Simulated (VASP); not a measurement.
Calculation: PBE GGA, VASP's PBE PAW potentials (set 64) (plane waves; VASP).

A VASP calculation is set up with these files.

File KPOINTS:
```
kpoints
0
G
8 8 8
0 0 0
```

### POSCAR
```
NiO
1
    4.2636000000     2.1318000000     2.1318000000
    2.1318000000     4.2636000000     2.1318000000
    2.1318000000     2.1318000000     4.2636000000
Ni O
2 2
Direct
  0.0000000000   0.0000000000   0.0000000000
  0.5000000000   0.5000000000   0.5000000000
  0.2500000000   0.2500000000   0.2500000000
  0.7500000000   0.7500000000   0.7500000000
```

INCAR:
```
# general
SYSTEM  = NiO
PREC    = Accurate
ENCUT   = 520
LREAL   = .FALSE.   # projection in real space or not
LASPH   = .TRUE.   # aspherical one-centre terms

# electronic loop
EDIFF   = 1E-6
NELM    = 100   # most electronic steps
ALGO    = Normal   # blocked Davidson
LMAXMIX = 4

# smearing
ISMEAR  = 0
SIGMA   = 0.05   # width (eV)

# functional
GGA     = PE   # PBE

# spin
ISPIN   = 2
MAGMOM  = 4.0 0.0 0.0 0.0

# ions
ISIF    = 2   # forces and stress, cell fixed

# output
LWAVE   = .FALSE.
LCHARG  = .FALSE.
LORBIT  = 10
```

POTCAR, in this order: Ni O (PBE.64 set). Program: vasp_std.

One Ni was started with a moment and the other with none, and other starting moments were not tried in this run.

Problem. Estimate the energy per atom (σ→0), cell moment, pressure.

Solution. 
The energy per atom (σ→0) is -565.2 kJ/mol-atom, the cell moment is 0.00 μB (the run ended antiferromagnetic, with 1.38 and -1.38 μB on the two Ni) and the pressure is -8.83 GPa.

### OSZICAR
```
...
DAV:  19    -0.234332747690E+02   -0.13726E-02   -0.16703E-03  8898   0.133E+00    0.234E-01
DAV:  20    -0.234330196653E+02    0.25510E-03   -0.77866E-04  8824   0.708E-01    0.132E-01
DAV:  21    -0.234329683599E+02    0.51305E-04   -0.28166E-04  9344   0.539E-01    0.993E-02
DAV:  22    -0.234330307060E+02   -0.62346E-04   -0.99144E-05  7886   0.235E-01    0.389E-02
DAV:  23    -0.234330284033E+02    0.23027E-05   -0.24659E-05  8862   0.119E-01    0.175E-02
DAV:  24    -0.234330297807E+02   -0.13774E-05   -0.42964E-06  5522   0.519E-02    0.928E-03
DAV:  25    -0.234330290124E+02    0.76831E-06   -0.85097E-07  3484   0.277E-02
   1 F= -.23433029E+02 E0= -.23433029E+02  d E =-.996638E-19  mag=     0.0004
```

The compound is NiO in the rock salt, AFM-II order structure. The cell was not relaxed at this level. The run is one of a series of settings (MAGMOM = 4.0 0.0 0.0 0.0 against the base run), some of them coarse on purpose.
